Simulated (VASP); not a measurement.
# ZrTiO4 (P4/mmm) in VASP: relaxation of cell and atoms with PBE

Aim: the relaxation of cell and atoms of ZrTiO4 with PBE.

All numbers are computed with VASP 6.6.1; they aren't measurements. Logs are shortened: lines on timing, memory, paths and dates and some standing lists are left out, and cuts for length are marked.

**1. The cell of the first run**

The structure is tetragonal, space group P4/mmm (No. 123). The conventional cell has a = 3.523 Å, b = 3.523 Å, c = 4.987 Å, α = 90.00°, β = 90.00°, γ = 90.00°. Within 2.9 Å of Zr (site symmetry 4/mmm) lie 8 O at 2.18 Å. Ti (site symmetry 4/mmm) has 8 O at 2.13 Å within 2.8 Å. Within 2.8 Å of O (site symmetry 2mm) lie 2 Ti at 2.13 Å and 2 Zr at 2.18 Å and 6 O at 2.40 to 2.58 Å.

**2. Relaxation of cell and atoms, PBE**

File INCAR:

```
SYSTEM = ZrTiO4
PREC = Accurate
ENCUT = 600
EDIFF = 1E-7
ISMEAR = 0
SIGMA = 0.02
LREAL = .FALSE.
LASPH = .TRUE.
NELM = 120
ALGO = Normal
ISIF = 3
LWAVE = .FALSE.
LCHARG = .FALSE.
GGA = PE
IBRION = 2
NSW = 100
EDIFFG = -0.01
GGA_COMPAT = .FALSE.
NELMIN = 4
```

File KPOINTS:

```
Automatic mesh
0
G
  8 8 6
  0 0 0
```

File POSCAR:

```
ZrTiO4
1.0
    3.5226065009      0.0000000000      0.0000000000
    0.0000000000      3.5226065009      0.0000000000
    0.0000000000      0.0000000000      4.9873066305
Zr Ti O
1 1 4
Direct
    0.5000000000      0.5000000000      0.5000000000
    0.0000000000      0.0000000000      0.0000000000
    0.5000000000      0.0000000000      0.7591550523
    0.0000000000      0.5000000000      0.2408449477
    0.5000000000      0.0000000000      0.2408449477
    0.0000000000      0.5000000000      0.7591550523
```

Potentials or basis: VASP PAW PBE potentials, release 64 (Zr_sv, Ti_sv, O).

Launch:

```console
$ cat potpaw_PBE.64/Zr_sv/POTCAR potpaw_PBE.64/Ti_sv/POTCAR potpaw_PBE.64/O/POTCAR > POTCAR
$ mpirun -np 1 vasp_std > vasp.out
```

OUTCAR:

```text
SYSTEM = ZrTiO4
   PREC = Accurate
   ENCUT = 600
   EDIFF = 1E-7
   ISMEAR = 0
   LREAL = .FALSE.
   LASPH = .TRUE.
   NELM = 120
   ISIF = 3
   GGA = PE
   IBRION = 2
   NSW = 100
   EDIFFG = -0.01
   NELMIN = 4

 ion  position               nearest neighbor table
   1  0.500  0.500  0.500-   3 2.18   4 2.18   5 2.18   6 2.18   3 2.18   5 2.18   4 2.18   6 2.18

   2  0.000  0.000  0.000-   3 2.13   4 2.13   5 2.13   6 2.13   4 2.13   6 2.13   3 2.13   5 2.13

   3  0.500  0.000  0.759-   2 2.13   2 2.13   1 2.18   1 2.18
   4  0.000  0.500  0.241-   2 2.13   2 2.13   1 2.18   1 2.18
   5  0.500  0.000  0.241-   2 2.13   2 2.13   1 2.18   1 2.18
   6  0.000  0.500  0.759-   2 2.13   2 2.13   1 2.18   1 2.18

  LATTYP: Found a simple tetragonal cell.
 ALAT       =     3.5226065009
 C/A-ratio  =     1.4158000984

  Lattice vectors:

 A1 = (   3.5226065009,   0.0000000000,   0.0000000000)
 A2 = (   0.0000000000,   3.5226065009,   0.0000000000)
 A3 = (   0.0000000000,   0.0000000000,   4.9873066305)

Analysis of symmetry for initial positions (statically):
=====================================================================
 Subroutine PRICEL returns:
 Original cell was already a primitive cell.

 Routine SETGRP: Setting up the symmetry group for a
 simple tetragonal supercell.

 Subroutine GETGRP returns: Found 16 space group operations
 (whereof 16 operations were pure point group operations)
 out of a pool of 16 trial point group operations.

The static configuration has the point symmetry D_4h.

Analysis of symmetry for dynamics (positions and initial velocities):
=====================================================================
 Subroutine PRICEL returns:
 Original cell was already a primitive cell.

 Routine SETGRP: Setting up the symmetry group for a
 simple tetragonal supercell.

 Subroutine GETGRP returns: Found 16 space group operations
 (whereof 16 operations were pure point group operations)
 out of a pool of 16 trial point group operations.

The dynamic configuration has the point symmetry D_4h.

 Subroutine INISYM returns: Found 16 space group operations
 (whereof 16 operations are pure point group operations),
 and found     1 'primitive' translations

----------------------------------------------------------------------------------------

                                     Primitive cell

  volume of cell :      61.8863

  direct lattice vectors                    reciprocal lattice vectors
     3.522606501  0.000000000  0.000000000     0.283880700  0.000000000  0.000000000
     0.000000000  3.522606501  0.000000000     0.000000000  0.283880700  0.000000000
     0.000000000  0.000000000  4.987306631     0.000000000  0.000000000  0.200509027

  length of vectors
     3.522606501  3.522606501  4.987306631     0.283880700  0.283880700  0.200509027

  position of ions in fractional coordinates (direct lattice)
     0.500000000  0.500000000  0.500000000
     0.000000000  0.000000000  0.000000000
     0.500000000  0.000000000  0.759155052
     0.000000000  0.500000000  0.240844948
     0.500000000  0.000000000  0.240844948
     0.000000000  0.500000000  0.759155052

  ion indices of the primitive-cell ions
   primitive index   ion index
                 1           1
                 2           2
                 3           3
                 4           4
                 5           5
                 6           6

----------------------------------------------------------------------------------------

 KPOINTS: Automatic mesh

Automatic generation of k-mesh.
 Grid dimensions read from file:
 generate k-points for:    8    8    6

 Generating k-lattice:

  Cartesian coordinates                     Fractional coordinates (reciprocal lattice)
     0.035485088  0.000000000  0.000000000     0.125000000  0.000000000  0.000000000
     0.000000000  0.035485088  0.000000000     0.000000000  0.125000000  0.000000000
     0.000000000  0.000000000  0.033418171     0.000000000  0.000000000  0.166666667

  Length of vectors
     0.035485088  0.035485088  0.033418171

  Shift w.r.t. Gamma in fractional coordinates (k-lattice)
     0.000000000  0.000000000  0.000000000

 Subroutine IBZKPT returns following result:
 ===========================================

 Found     60 irreducible k-points:

 Following reciprocal coordinates:
            Coordinates               Weight
  0.000000  0.000000  0.000000      1.000000
  0.125000  0.000000  0.000000      4.000000
  0.250000  0.000000  0.000000      4.000000
  0.375000  0.000000  0.000000      4.000000
  0.500000  0.000000  0.000000      2.000000
  0.125000  0.125000  0.000000      4.000000
[... 16 lines left out ...]
  0.375000  0.125000  0.166667     16.000000
  0.500000  0.125000  0.166667      8.000000
 [... further k-points ...]
   k-points           NKPTS =     60   k-points in BZ     NKDIM =     60   number of bands    NBANDS=     28
   number of dos      NEDOS =    301   number of ions     NIONS =      6
   total plane-waves  NPLWV =  31360
   dimension x,y,z NGX =    28 NGY =   28 NGZ =   40
   dimension x,y,z NGXF=    56 NGYF=   56 NGZF=   80
   ions per type =               1   1   4
   NGX,Y,Z   is equivalent  to a cutoff of  13.21, 13.21, 13.33 a.u.
   NGXF,Y,Z  is equivalent  to a cutoff of  26.43, 26.43, 26.67 a.u.
 SYSTEM =  ZrTiO4
   PREC   = accura    normal or accurate (medium, high low for compatibility)
   ISTART =      0    job   : 0-new  1-cont  2-samecut
   ICHARG =      2    charge: 1-file 2-atom 10-const
   ISPIN  =      1    spin polarized calculation?
   LNONCOLLINEAR =      F non collinear calculations
   LSORBIT =      F    spin-orbit coupling
   LASPH  =      T    aspherical Exc in radial PAW
   ENCUT  =  600.0 eV  44.10 Ry    6.64 a.u.   7.04  7.04  9.96*2*pi/ulx,y,z
   NELM   =    120;   NELMIN=  4; NELMDL= -5     # of ELM steps
   EDIFF  = 0.1E-06   stopping-criterion for ELM
   LREAL  =      F    real-space projection
   EDIFFG = -.1E-01   stopping-criterion for IOM
   NSW    =    100    number of steps for IOM
   IBRION =      2    ionic relax: 0-MD 1-quasi-New 2-CG
   NFREE  =      1    steps in history (QN), initial steepest desc. (CG)
   ISIF   =      3    stress and relaxation
   ISYM   =      2    0-nonsym 1-usesym 2-fastsym
   POTIM  = 0.5000    time-step for ionic-motion
   TEBEG  =    0.0;   TEEND  =   0.0 temperature during run
   PSTRESS=    0.0 pullay stress
   NELECT =      48.0000    total number of electrons
   NUPDOWN=      -1.0000    fix difference up-down
   EMIN   =  10.00;   EMAX   =-10.00  energy-range for DOS
   EFERMI =   0.00;   METHOD = LEGACY
   ISMEAR =     0;   SIGMA  =   0.02  broadening in eV -4-tet -1-fermi 0-gaus
   EFERMI_NEDOS =   21; number of points for ismear=-14 and -15
   IALGO  =     38    algorithm
   IMIX   =      4    mixing-type and parameters
     AMIX     =   0.40;   BMIX     =  1.00
     AMIX_MAG =   1.60;   BMIX_MAG =  1.00
  volume/ion in A,a.u.               =      10.31        69.60
  Fermi-wavevector in a.u.,A,eV,Ry     =   1.504148  2.842427 30.782639  2.262460
  Thomas-Fermi vector in A             =   2.615165
   LORBIT       =      0    0 simple, 1 ext, 2 COOP (PROOUT), +10 PAW based schemes
   GGA     = PE    functional components
   LHFCALC =     F    Hartree Fock is set to
   AEXX    =    0.0000 exact exchange contribution
   IVDW    =     0    specifies the selected vdW correction
   LEPSILON=     F    determine dielectric tensor
   LRPA    =     F    only Hartree local field effects (RPA)
 conjugate gradient relaxation of ions
 non-spin polarized calculation
 Gauss-broadening in eV      SIGMA  =   0.02
  energy-cutoff  :      600.00
  volume of cell :       61.89
 maximum number of plane-waves:      2112
   NGX = 15   NGY = 15   NGZ = 19

--------------------------------------- Ionic step        1  -------------------------------------------

 number of electron      48.0000005 magnetization

 Free energy of the ion-electron system (eV)
  ---------------------------------------------------
  ext. energy  EPLUGINS =         0.00000000
  ---------------------------------------------------
  free energy    TOTEN  =       -54.36357315 eV

  energy without entropy =      -54.36357315  energy(sigma->0) =      -54.36357315

------------------------ aborting loop because EDIFF is reached ----------------------------------------

  FORCE on cell =-STRESS in cart. coord.  units (eV):
  Direction    XX          YY          ZZ          XY          YZ          ZX
  --------------------------------------------------------------------------------------
  -------------------------------------------------------------------------------------
  Total        0.0847864      0.0847864      0.0713522      0.0000000      0.0000000     -0.0000000
  in kB        2.1950407      2.1950407      1.8472422      0.0000000      0.0000000     -0.0000000
  external PRESSURE =       2.0791079 kB  Pullay stress =       0.0000000 kB
[... 65 lines left out ...]
  energy  without entropy=      -54.3635723345  energy(sigma->0) =      -54.36357233

--------------------------------------- Ionic step        3  -------------------------------------------

 number of electron      48.0000005 magnetization

 Free energy of the ion-electron system (eV)
  ---------------------------------------------------
  ext. energy  EPLUGINS =         0.00000000
  ---------------------------------------------------
  free energy    TOTEN  =       -54.36361718 eV

  energy without entropy =      -54.36361718  energy(sigma->0) =      -54.36361718

 E-fermi :   7.2351     XC(G=0): -11.8659

 val. band max:        7.0681009412   @ k =   0.5000   0.5000   0.0000
 cond. band min:       8.4173850917   @ k =   0.5000   0.0000   0.0000
 fundamental gap:      1.3492841505
 Fermi energy:         7.2351482191

 k-point     1 :       0.0000    0.0000    0.0000
  band No.  band energies     occupation
      1     -50.7495      2.00000
      2     -41.1480      2.00000
      3     -26.9632      2.00000
      4     -26.8532      2.00000
      5     -26.8532      2.00000
      6     -19.4152      2.00000
[... 733 lines left out ...]
     27      10.1422      0.00000
     28      10.6078      0.00000

 [... further k-points ...]

------------------------ aborting loop because EDIFF is reached ----------------------------------------

  FORCE on cell =-STRESS in cart. coord.  units (eV):
  Direction    XX          YY          ZZ          XY          YZ          ZX
  --------------------------------------------------------------------------------------
  -------------------------------------------------------------------------------------
  Total       -0.0049884     -0.0049884     -0.0132117      0.0000000      0.0000000      0.0000000
  in kB       -0.1290210     -0.1290210     -0.3417093      0.0000000      0.0000000      0.0000000
  external PRESSURE =      -0.1999171 kB  Pullay stress =       0.0000000 kB
[... 21 lines left out ...]
  FREE ENERGIE OF THE ION-ELECTRON SYSTEM (eV)
  ---------------------------------------------------
  free  energy   TOTEN  =       -54.3636171758 eV

  energy  without entropy=      -54.3636171758  energy(sigma->0) =      -54.36361718

 reached required accuracy - stopping structural energy minimisation
```

Run time: 5 min. Hardware: 1 thread of Oxide Virtual Turin-like, shared host; peak memory 0.24 GiB.

Results:

```yaml
Free_energy: -54.3636 eV
Relaxed_volume: 10.32 Å³/atom
Relaxed_cell: a = 3.524 Å, b = 3.524 Å, c = 4.989 Å, α = 90.00°, β = 90.00°, γ = 90.00°
Space_group_after_relaxing_to_0.1_Å: P4/mmm (No. 123)
Energy_gained_by_relaxing: 0.0 meV/atom
Ionic_steps: 3
Pressure_after_relaxing: 0.0 GPa
Largest_force_after_relaxing: 0.006 eV/Å
Band_gap_on_the_k_mesh: 1.35 eV (least direct gap 1.43 eV)
```

Forces in eV/Å, atoms in the order of the input:
```
Zr   0.000  0.000  0.000
Ti   0.000  0.000  0.000
O    0.000  0.000 -0.006
O    0.000  0.000  0.006
O    0.000  0.000  0.006
O    0.000  0.000 -0.006
```

Final structure:
```xyz
6
Lattice="3.5238 0.0000 0.0000 0.0000 3.5238 0.0000 0.0000 0.0000 4.9887" Properties=species:S:1:pos:R:3 pbc="T T T"
Zr    1.7619    1.7619    2.4944
Ti    0.0000    0.0000    0.0000
O     1.7619    0.0000    3.7870
O     0.0000    1.7619    1.2018
O     1.7619    0.0000    1.2018
O     3.5238    1.7619    3.7870
```

Levels at points of the mesh, in eV from the valence-band top:
| k point | band 21 | band 22 | band 23 | band 24 | band 25 | band 26 | band 27 | band 28 |
| --- | --- | --- | --- | --- | --- | --- | --- | --- |
| (0.00, 0.00, 0.00) | -0.74 | -0.74 | -0.72 | -0.06 | 1.37 | 1.45 | 3.28 | 3.31 |
| (0.50, 0.00, 0.00) | -2.40 | -2.19 | -0.99 | -0.81 | 1.35 | 2.20 | 3.33 | 3.56 |
| (0.50, 0.50, 0.00) | -1.80 | -1.60 | -0.12 | 0.00 | 1.61 | 1.99 | 3.00 | 3.00 |
| (0.00, 0.00, 0.50) | -0.98 | -0.98 | -0.75 | -0.75 | 1.43 | 1.86 | 3.88 | 4.00 |
| (0.50, 0.00, 0.50) | -2.39 | -2.02 | -1.89 | -1.79 | 1.43 | 1.73 | 2.60 | 2.82 |
| (0.50, 0.50, 0.50) | -1.89 | -1.44 | -0.36 | -0.18 | 1.66 | 2.32 | 2.91 | 2.91 |

A k mesh can miss the band edges.
